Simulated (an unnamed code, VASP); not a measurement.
# GeN in two plane-wave programs, part 2 of 2

Aim: how closely do two programs agree when they are given the same cell, functional and k mesh? The cell is generated by rule, not measured, and may not be a known phase. The cell is taken from a series of runs on this material, whose earlier steps may have relaxed, scaled, displaced or heated it; both programs get it as it stands.

VASP 6.6.1 and the unnamed code.

So far: Set-up; VASP: zone-centre phonons, PBEsol.

### 2. VASP: zone-centre phonons, PBEsol (continued)

Level of this step: PBEsol; plane waves and PAW (Ge_d, N); invented cell (VASP).

Numbers of over 12 decimals in the logs are rounded to 6 here.

From OUTCAR (step 2):

```text
ion  position               nearest neighbor table
   1  0.250  0.750  0.500-   6 2.04   8 2.04   7 2.04   5 2.04
   2  0.750  0.250  0.500-   6 2.04   7 2.04   8 2.04   5 2.04
   3  0.500  0.500  0.000-
   4  0.000  0.000  0.000-   5 1.88   6 1.88   7 1.88   8 1.88
   5  0.929  0.929  0.577-   4 1.88   2 2.04   1 2.04
   6  0.352  0.352  0.423-   4 1.88   2 2.04   1 2.04
   7  0.071  0.648  0.000-   4 1.88   1 2.04   2 2.04
   8  0.648  0.071  0.000-   4 1.88   2 2.04   1 2.04

  LATTYP: Found a body centered tetragonal cell.
 ALAT       =     5.1965321452
 C/A-ratio  =     1.4555867181

 Subroutine GETGRP returns: Found  8 space group operations
 (whereof  8 operations were pure point group operations)

The static configuration has the point symmetry D_2d.

 Found     59 irreducible k-points:

   k-points           NKPTS =     59   k-points in BZ     NKDIM =     59   number of bands    NBANDS=     47

   dimension x,y,z NGX =    42 NGY =   42 NGZ =   42
   dimension x,y,z NGXF=    84 NGYF=   84 NGZF=   84

   ENCUT  =  600.0 eV  44.10 Ry    6.64 a.u.  10.53 10.53 10.53*2*pi/ulx,y,z

   NELECT =      76.0000    total number of electrons

 k-points in reciprocal lattice and weights: Automatic mesh
   0.00000000  0.00000000  0.00000000       0.002
   0.12500000  0.00000000  0.00000000       0.016
   0.25000000  0.00000000  0.00000000       0.016
   0.37500000  0.00000000  0.00000000       0.016
   0.50000000  0.00000000  0.00000000       0.008
   0.12500000  0.12500000  0.00000000       0.016
   0.25000000  0.12500000  0.00000000       0.031
   0.37500000  0.12500000  0.00000000       0.031
   0.50000000  0.12500000  0.00000000       0.031
[...]
-0.37500000 -0.37500000  0.37500000       0.004
   0.50000000  0.50000000  0.50000000       0.002

 average (electrostatic) potential at core
       1 -72.6308       2 -72.6308       3 -72.5663       4 -72.8798       5 -62.4466
       6 -62.4466       7 -62.4466       8 -62.4466

 Eigenvectors and eigenvalues of the dynamical matrix
 ----------------------------------------------------

   1 f  =   19.057386 THz   119.741088 2PiTHz  635.685971 cm-1    78.814980 meV
             X         Y         Z           dx          dy          dz
      2.598266 -0.000000  1.891001     0.000000   -0.000000   -0.000000
     -0.000000  2.598266  1.891001     0.000000    0.000000   -0.000000
      0.000000  0.000000  3.782002    -0.000000    0.000000    0.000000
      0.000000  0.000000  0.000000     0.000000    0.000000   -0.000000
      1.498697  1.498697  4.843515    -0.276896   -0.276896    0.310898
      1.099569  1.099569  1.061513     0.276896    0.276896    0.310898
      1.498697 -1.498697  2.720488    -0.276896    0.276896   -0.310898
     -1.498697  1.498697  2.720488     0.276896   -0.276896   -0.310898

   2 f  =   17.984403 THz   112.999338 2PiTHz  599.895116 cm-1    74.377482 meV
             X         Y         Z           dx          dy          dz
      2.598266 -0.000000  1.891001     0.000000    0.000000   -0.044716
     -0.000000  2.598266  1.891001    -0.000000    0.000000   -0.044716
      0.000000  0.000000  3.782002     0.000000   -0.000000    0.020024
      0.000000  0.000000  0.000000     0.000000    0.000000   -0.303023
      1.498697  1.498697  4.843515    -0.300818   -0.300818    0.212041
      1.099569  1.099569  1.061513     0.300818    0.300818    0.212041
      1.498697 -1.498697  2.720488     0.300818   -0.300818    0.212041
     -1.498697  1.498697  2.720488    -0.300818    0.300818    0.212041

   3 f  =   17.875988 THz   112.318147 2PiTHz  596.278784 cm-1    73.929114 meV
             X         Y         Z           dx          dy          dz
      2.598266 -0.000000  1.891001     0.030177    0.001593    0.000000
     -0.000000  2.598266  1.891001    -0.015316    0.026050    0.000000
      0.000000  0.000000  3.782002    -0.002812   -0.005231    0.000000
      0.000000  0.000000  0.000000     0.160648    0.298826    0.000000
      1.498697  1.498697  4.843515    -0.363790   -0.325585    0.399010
      1.099569  1.099569  1.061513    -0.363790   -0.325585   -0.399010
      1.498697 -1.498697  2.720488     0.167180   -0.040137    0.119995
     -1.498697  1.498697  2.720488     0.167180   -0.040137   -0.119995

   4 f  =   17.875988 THz   112.318147 2PiTHz  596.278784 cm-1    73.929114 meV
             X         Y         Z           dx          dy          dz
      2.598266 -0.000000  1.891001    -0.001593    0.030177   -0.000000
     -0.000000  2.598266  1.891001    -0.026050   -0.015316   -0.000000
      0.000000  0.000000  3.782002     0.005231   -0.002812   -0.000000
      0.000000  0.000000  0.000000    -0.298826    0.160648   -0.000000
      1.498697  1.498697  4.843515     0.040137    0.167180   -0.119995
      1.099569  1.099569  1.061513     0.040137    0.167180    0.119995
      1.498697 -1.498697  2.720488     0.325585   -0.363790    0.399010
     -1.498697  1.498697  2.720488     0.325585   -0.363790   -0.399010

   5 f  =   11.243940 THz    70.647758 2PiTHz  375.057463 cm-1    46.501178 meV
             X         Y         Z           dx          dy          dz
      2.598266 -0.000000  1.891001    -0.143612    0.084800    0.000000
     -0.000000  2.598266  1.891001    -0.117581    0.118280   -0.000000
      0.000000  0.000000  3.782002     0.022879   -0.017789    0.000000
      0.000000  0.000000  0.000000    -0.263052    0.204525    0.000000
      1.498697  1.498697  4.843515     0.448579   -0.431794    0.014441
      1.099569  1.099569  1.061513     0.448579   -0.431794   -0.014441
      1.498697 -1.498697  2.720488     0.122145   -0.011949   -0.115376
     -1.498697  1.498697  2.720488     0.122145   -0.011949    0.115376

   6 f  =   11.243940 THz    70.647758 2PiTHz  375.057463 cm-1    46.501178 meV
             X         Y         Z           dx          dy          dz
      2.598266 -0.000000  1.891001     0.084800    0.143612   -0.000000
     -0.000000  2.598266  1.891001     0.118280    0.117581   -0.000000
      0.000000  0.000000  3.782002    -0.017789   -0.022879   -0.000000
      0.000000  0.000000  0.000000     0.204525    0.263052   -0.000000
      1.498697  1.498697  4.843515    -0.011949   -0.122145   -0.115376
      1.099569  1.099569  1.061513    -0.011949   -0.122145    0.115376
      1.498697 -1.498697  2.720488    -0.431794   -0.448579   -0.014441
     -1.498697  1.498697  2.720488    -0.431794   -0.448579    0.014441

   7 f  =   10.115080 THz    63.554925 2PiTHz  337.402767 cm-1    41.832593 meV
             X         Y         Z           dx          dy          dz
      2.598266 -0.000000  1.891001     0.000000   -0.000000    0.000000
     -0.000000  2.598266  1.891001     0.000000   -0.000000   -0.000000
      0.000000  0.000000  3.782002    -0.000000    0.000000   -0.000000
      0.000000  0.000000  0.000000     0.000000   -0.000000   -0.000000
      1.498697  1.498697  4.843515     0.219838    0.219838    0.391589
      1.099569  1.099569  1.061513    -0.219838   -0.219838    0.391589
      1.498697 -1.498697  2.720488     0.219838   -0.219838   -0.391589
     -1.498697  1.498697  2.720488    -0.219838    0.219838   -0.391589

   8 f  =   10.092279 THz    63.411660 2PiTHz  336.642198 cm-1    41.738294 meV
             X         Y         Z           dx          dy          dz
      2.598266 -0.000000  1.891001    -0.000000   -0.000000   -0.392993
     -0.000000  2.598266  1.891001    -0.000000    0.000000    0.392993
      0.000000  0.000000  3.782002     0.000000   -0.000000   -0.000000
      0.000000  0.000000  0.000000     0.000000    0.000000   -0.000000
      1.498697  1.498697  4.843515    -0.293920    0.293920    0.000000
      1.099569  1.099569  1.061513     0.293920   -0.293920    0.000000
      1.498697 -1.498697  2.720488    -0.293920   -0.293920   -0.000000
     -1.498697  1.498697  2.720488     0.293920    0.293920   -0.000000

   9 f  =    9.651885 THz    60.644581 2PiTHz  321.952225 cm-1    39.916971 meV
             X         Y         Z           dx          dy          dz
      2.598266 -0.000000  1.891001     0.000000    0.000000    0.043765
     -0.000000  2.598266  1.891001    -0.000000    0.000000    0.043765
      0.000000  0.000000  3.782002     0.000000   -0.000000    0.042511
      0.000000  0.000000  0.000000    -0.000000   -0.000000    0.483298
      1.498697  1.498697  4.843515    -0.185074   -0.185074   -0.348843
      1.099569  1.099569  1.061513     0.185074    0.185074   -0.348843
      1.498697 -1.498697  2.720488     0.185074   -0.185074   -0.348843
     -1.498697  1.498697  2.720488    -0.185074    0.185074   -0.348843

  10 f  =    7.418305 THz    46.610584 2PiTHz  247.448013 cm-1    30.679630 meV
             X         Y         Z           dx          dy          dz
      2.598266 -0.000000  1.891001    -0.301513   -0.506235    0.000000
     -0.000000  2.598266  1.891001     0.569631    0.150678    0.000000
      0.000000  0.000000  3.782002     0.109658   -0.145420   -0.000000
      0.000000  0.000000  0.000000    -0.288070    0.382015   -0.000000
      1.498697  1.498697  4.843515    -0.059483    0.074068   -0.011748
      1.099569  1.099569  1.061513    -0.059483    0.074068    0.011748
      1.498697 -1.498697  2.720488    -0.042654    0.061377   -0.083795
     -1.498697  1.498697  2.720488    -0.042654    0.061377    0.083795

  11 f  =    7.418305 THz    46.610584 2PiTHz  247.448013 cm-1    30.679630 meV
             X         Y         Z           dx          dy          dz
      2.598266 -0.000000  1.891001     0.506235   -0.301513   -0.000000
     -0.000000  2.598266  1.891001    -0.150678    0.569631   -0.000000
      0.000000  0.000000  3.782002     0.145420    0.109658    0.000000
      0.000000  0.000000  0.000000    -0.382015   -0.288070   -0.000000
    [... 145 further lines ...]
      1.498697 -1.498697  2.720488    -0.353553   -0.353553   -0.000000
     -1.498697  1.498697  2.720488     0.353553    0.353553   -0.000000

 ELASTIC MODULI CONTR FROM IONIC RELAXATION (kBar)
 Direction    XX          YY          ZZ          XY          YZ          ZX
 --------------------------------------------------------------------------------
 XX         -76.0461    -45.8744    -40.2915      0.0000      0.0000      0.0000
 YY         -45.8744    -76.0461    -40.2915      0.0000     -0.0000     -0.0000
 ZZ         -40.2915    -40.2915   -117.4842     -0.0000     -0.0000      0.0000
 XY           0.0000      0.0000      0.0000  -1151.6791     -0.0000     -0.0000
 YZ           0.0000     -0.0000     -0.0000     -0.0000   -157.7157      0.0000
 ZX           0.0000     -0.0000      0.0000     -0.0000      0.0000   -159.4262
 --------------------------------------------------------------------------------
```

### 3. The unnamed code: zone-centre phonons, PBEsol

The unnamed code runs on its default PAW (the set named soft_2) files.

The same cell, functional, mesh and smearing now go to the unnamed code, which takes its cutoff from its data sets.

Input file input.yaml:

```yaml
crystal:
  lattice:
    - [-2.5982660726, 2.5982660726, 3.7820015854]
    - [2.5982660726, -2.5982660726, 3.7820015854]
    - [2.5982660726, 2.5982660726, -3.7820015854]
  atoms:
    - { symbol: Ge, position: [0.25, 0.75, 0.5] }
    - { symbol: Ge, position: [0.75, 0.25, 0.5] }
    - { symbol: Ge, position: [0.5, 0.5, 0.0] }
    - { symbol: Ge, position: [0.0, 0.0, 0.0] }
    - { symbol: "N", position: [0.9287407072, 0.9287407072, 0.576806435] }
    - { symbol: "N", position: [0.3519342723, 0.3519342723, 0.423193565] }
    - { symbol: "N", position: [0.0712592928, 0.6480657277, 0.0] }
    - { symbol: "N", position: [0.6480657277, 0.0712592928, 0.0] }
kpoints:
  mp_grid: { grid: [8, 8, 8] }
hamiltonian:
  xc: pbesol
scf:
  occupations: { method: methfessel_paxton, width: 0.15 }
output:
  eigenvalues: true
phonons:
  method: dfpt
```

Started as:

```console
dft run input.yaml --threads 4 --pin off --max-ram 7168MiB --backend cpu --events-out ev --progress --plain --runs-dir out
```

The program printed:

```text
Engine: dft, aarch64-unknown-linux-gnu
Pseudopotentials: kind: paw
Pseudopotential: Ge, paw, valence charge 14, recommended cutoff 420 eV (normal), Ge.paw
Pseudopotential: N, paw, valence charge 5, recommended cutoff 420 eV (normal), N.paw
Functional definition: PBEsol
  exchange = pbesol_x
  correlation = pbesol_c
Crystal: 8 atoms, lattice volume = 102.129 Å³
Basis set: ecut = 420 eV, 1989 PW (Γ), exchange–correlation on 72×72×72 points (8 copies of the dense FFT grid, shifted against one another)
Bands: 46, of which v1, the nominal top of the filled ones, is band 38 counted from 1 (37 counted from 0)
Symmetry: 8 space group operations
k-points: 260 of 512 (irreducible under 1 space group operation, time reversal used)
Non-local potential: Ge, projectors of the file, l = 0: 2, l = 1: 2, l = 2: 3, l = 3: 1
Non-local potential: N, projectors of the file, l = 0: 2, l = 1: 2, l = 2: 1
PAW form: soft (Blöchl's): semilocal exchange-correlation on the pseudo side does not see the compensation charge
PAW frozen core: Ge, regenerated for the run's functional, and the local potential with it (the file was generated under x = pbe(κ = 0.804, μ = 0.219515), c = pbe(β = 0.066725))
PAW frozen core: N, regenerated for the run's functional, and the local potential with it (the file was generated under x = pbe(κ = 0.804, μ = 0.219515), c = pbe(β = 0.066725))
PAW one-centre angular grid: Ge, 590 points (default); XC on 64 Gauss nodes
PAW one-centre angular grid: N, 110 points (default); XC on 64 Gauss nodes
Initial density: superposition of atomic densities (neutral atoms: chi_scale 0, normalization atom), corrected by the library's trained network
Initial wavefunctions: pseudopotential atomic-orbital guess
Functional: x = pbesol(κ = 0.804, μ = 0.123457), c = pbesol(β = 0.046)
SCF iter   1: F=—  HF=-18524.722925 eV  |F-HF|=—  |Δ(HF+E_count)|=         —  Δρ=1.12e-2  dr2=1.19e-1  ethr=1.77e-3  ⟨swp⟩=5.4  Hψ=43553  notcnv=0
preconditioner: auto → Kerker (q_TF=auto, 2.597 Å⁻¹)  [metal: Δε(μ)=0.090 eV  Ē_g=20.014 eV  σ=0.150 eV  W_gap=0.47  n_scr=26 (ndim 8)  ℏωp=32.0 eV  f_vac=0.000  D(μ)=0.98/eV (n_scr^D=0)]
SCF iter   2: F=—  HF=-18524.693028 eV  |F-HF|=—  |Δ(HF+E_count)|=   2.99e-2  S|Δr|=    0.00e0  Δρ=3.42e-3  dr2=1.67e-2  ethr=1.57e-4  ⟨swp⟩=2.0  Hψ=15675  notcnv=0
preconditioner: auto → Resta (q_TF=auto, 2.597 Å⁻¹)  ε∞=3.6  [insulator: Δε(μ)=0.104 eV  Ē_g=20.010 eV  σ=0.150 eV  W_gap=0.55  n_scr=26 (ndim 8)  ℏωp=32.0 eV  f_vac=0.000  D(μ)=0.98/eV (n_scr^D=0)  ε∞_Penn≈3.6]
SCF iter   3: F=—  HF=-18524.689038 eV  |F-HF|=—  |Δ(HF+E_count)|=   3.99e-3  S|Δr|=    0.00e0  Δρ=1.42e-3  dr2=4.24e-3  ethr=2.19e-5  ⟨swp⟩=2.2  Hψ=15245  notcnv=0
SCF iter   4: F=—  HF=-18524.688077 eV  |F-HF|=—  |Δ(HF+E_count)|=   9.61e-4  S|Δr|=    0.00e0  Δρ=4.85e-4  dr2=2.07e-4  ethr=5.58e-6  ⟨swp⟩=2.0  Hψ=21417  notcnv=0
SCF iter   5: F=—  HF=-18524.687839 eV  |F-HF|=—  |Δ(HF+E_count)|=   2.37e-4  S|Δr|=    0.00e0  Δρ=1.43e-4  dr2=1.74e-5  ethr=2.72e-7  ⟨swp⟩=2.0  Hψ=21408  notcnv=0
SCF iter   6: F=—  HF=-18524.687841 eV  |F-HF|=—  |Δ(HF+E_count)|=   1.51e-6  S|Δr|=    0.00e0  Δρ=2.35e-5  dr2=3.82e-7  ethr=2.29e-8  ⟨swp⟩=2.0  Hψ=14930  notcnv=0
SCF iter   7: F=—  HF=-18524.687840 eV  |F-HF|=—  |Δ(HF+E_count)|=   5.97e-7  S|Δr|=    0.00e0  Δρ=4.28e-6  dr2=1.45e-8  ethr=5.03e-10  ⟨swp⟩=2.0  Hψ=21442  notcnv=0
SCF iter   8: F=—  HF=-18524.687840 eV  |F-HF|=—  |Δ(HF+E_count)|=   3.50e-9  S|Δr|=    0.00e0  Δρ=2.58e-6  dr2=3.51e-9  ethr=1.91e-11  ⟨swp⟩=2.0  Hψ=21408  notcnv=0
SCF iter   9: F=—  HF=-18524.687840 eV  |F-HF|=—  |Δ(HF+E_count)|=   5.51e-9  S|Δr|=    0.00e0  Δρ=4.36e-7  dr2=1.44e-10  ethr=4.62e-12  ⟨swp⟩=2.0  Hψ=21262  notcnv=0
SCF iter  10: F=-18524.687840 eV  HF=-18524.687840 eV  |F-HF|=7.28e-12  |Δ(HF+E_count)|=  5.09e-11  S|Δr|=    0.00e0  Δρ=7.91e-8  dr2=5.73e-12  ethr=1.00e-12  ⟨swp⟩=8.6  Hψ=54892  notcnv=0
SCF 1 converged in 10 iterations: F = -18524.687840 eV  dr2 = 5.73e-12
  greatest PAW one-centre occupation: 0.999 electrons in one spin orbital (limit 2), on the Ge atom at site 0 (counted from 0), in its partial waves of l = 2
DFPT response loops at Γ: preconditioner auto → Kerker (q_TF=auto, 2.597 Å⁻¹) (partly filled bands, converged f_vac=0.000); β = 1.00, the filter's whole step (`scf.mixing.beta` (0.50) is not read by the response loops under this deck's `scf.mixing.preconditioner`; to damp them name `kerker` or `kerker_dos`, under which they read `scf.mixing.beta`, and type it under 1.00, their step now; both keys bind the ground state too); Broyden in place of MSR1
SCF converged after 10 iterations
Stability not checked: this state was not tested for a lower state beside it, because cold or Methfessel-Paxton smearing, or corrected tetrahedra, fill the levels in a way that the test cannot read (fill_not_monotonic; see scf.lower_state_search)
Free energy (F): -18524.687840 eV
Harris-Foulkes:  -18524.687840 eV  (|F-HF|=7.28e-12)
Internal energy: -18524.692025 eV  (E = F + TS)
E sigma→0 (E₀):  -18524.688886 eV
Entropy (-TS):   0.004184 eV (0.523 meV/atom)
Fermi energy:    11.360142 eV
--- Per-component energies (eV) ---
  E_band       = -448.536627
  E_kinetic    = 956.881129
  E_local      = -9506.310958  (includes V_loc(G=0)·N_el)
  E_nonlocal   = 1863.102937
  E_hartree    = 4057.458668
  E_xc         = -536.059022
  E_vxc        = -560.299379  (∫ρ·V_xc dr)
  E_paw        = -8399.362278  (= ΣΔE_a)
  E_vpaw       = -1316.829315  (= ΣTr[D̂ρ^β])
  E_aug_tail   = 0.001558  (compensation charges beyond the density's cutoff)
  E_ewald      = -6964.188198
  E_core_change = 3.784140  (= ΣΔE_core)
  E_smearing   = 0.004184  (= −TS)
  E_closure    = -0.000000  (closes the sum)
  Σ components = -18524.687840   (vs F -18524.687840, Δ=0.00e0)
--- Band table (eV; the first three rows and the last of 260) ---
  k-point 0: bands = [... 34 lower, 7.9518, 8.1910, 8.4290, 8.9501, 11.0073, 14.7433, 14.7620, 14.7620, ... 4 higher]
  k-point 1: bands = [... 34 lower, 7.8259, 8.3651, 9.2297, 9.5805, 11.2112, 13.9501, 14.5887, 14.7113, ... 4 higher]
  k-point 2: bands = [... 34 lower, 7.4630, 8.0230, 9.7958, 10.6646, 11.8411, 12.2902, 14.0799, 14.2998, ... 4 higher]
  k-point 259: bands = [... 34 lower, 7.6790, 7.6790, 10.0147, 11.0639, 11.7195, 11.7195, 12.1922, 12.6084, ... 4 higher]
--- Phonons (Γ-DFPT): 8 representative perturbations + reference, on 260 of 512 k-points (Σ response iterations 31) ---
  k mesh reduced under 1 symmetry operation, with k and −k counted as one. Each operation leaves every solved perturbation unchanged. A smaller set is not used because it would not reduce the number of displacements times k-points to solve
  ASR residual: 5.257e-5 → 0.000e0 eV/Å²; symmetrization residual: 1.909e-5 eV/Å²
  ASR residual per site (eV/Å²): 1.08e-5 1.08e-5 5.26e-5 3.63e-5 2.36e-5 2.36e-5 2.36e-5 2.36e-5
  Γ frequencies (cm⁻¹): -448.64 -144.00 -144.00 -108.77 0.00 0.00 0.00 120.12 138.36 138.36 183.00 183.00 219.43 248.28 248.28 321.10 336.35 339.14 377.82 377.82 599.09 599.09 601.86 637.47
  non-analytic LO–TO correction: not included (Born effective charges unavailable; polar crystals: no LO–TO splitting at Γ)
```

The job ended after 7.4 min (4 threads of Arm Neoverse V1, shared host).

### 4. Side by side

Known differences besides the potentials themselves: the cutoff is 420 eV in the unnamed code and 600 eV in VASP; the unnamed code makes its cores anew for this functional, VASP keeps those of its PBE data sets. Total energies have different zeros and are not compared.

Compared:

```csv
quantity,unnamed code,VASP,difference
"optical mode 1 (imaginary, printed as negative) (cm⁻¹)",-448.6,-451.7,+3.1
"optical mode 2 to 3 (imaginary, printed as negative) (cm⁻¹)",-144.0,-141.9,-2.1
"optical mode 4 (imaginary, printed as negative) (cm⁻¹)",-108.8,-109.6,+0.8
optical mode 5 (cm⁻¹),120.1,121.1,-0.78 %
optical mode 6 to 7 (cm⁻¹),138.4,138.3,+0.02 %
optical mode 8 to 9 (cm⁻¹),183.0,183.0,+0.02 %
optical mode 10 (cm⁻¹),219.4,219.1,+0.14 %
optical mode 11 to 12 (cm⁻¹),248.3,247.4,+0.34 %
optical mode 13 (cm⁻¹),321.1,322.0,-0.26 %
optical mode 14 (cm⁻¹),336.4,336.6,-0.09 %
optical mode 15 (cm⁻¹),339.1,337.4,+0.51 %
optical mode 16 to 17 (cm⁻¹),377.8,375.1,+0.74 %
optical mode 18 to 19 (cm⁻¹),599.1,596.3,+0.47 %
optical mode 20 (cm⁻¹),601.9,599.9,+0.33 %
optical mode 21 (cm⁻¹),637.5,635.7,+0.28 %
```

Modes are paired by rising frequency, not by their patterns, so a pair may set unlike modes beside each other; they are those without the splitting of longitudinal modes.

### 5. Summary of results

```
r.m.s. difference of the optical zone-centre modes, each program's sorted by frequency (zone-centre phonons, PBEsol) : 1.7 cm⁻¹
difference in optical mode 5 (zone-centre phonons, PBEsol)                                                           : -0.8 %
```

What this shows: The r.m.s. difference of the optical zone-centre modes, each program's sorted by frequency is 1.7 cm⁻¹ (zone-centre phonons, PBEsol). Among the rows given in per cent, the largest difference of the zone-centre phonons, PBEsol pair is in optical mode 5, -0.8 %. Such differences can come from data sets, numerical settings and the points named under the comparisons, not from the functional's error against experiment.

[Lines on the potential files, build, host, timing and source positions are cut from VASP's logs without a mark.]

[Logs are printed without paths, hosts, clocks, repeated set-up lines and the standing remarks that a program may print on its own settings, such as how far it seeks lower states.]

[Hosts, paths, dates, database ids (printed as entryN), source tags and the programs' standing remarks are cut or masked in the printed files.]

[VASP runs that did not converge can be left out without a line of their own.]
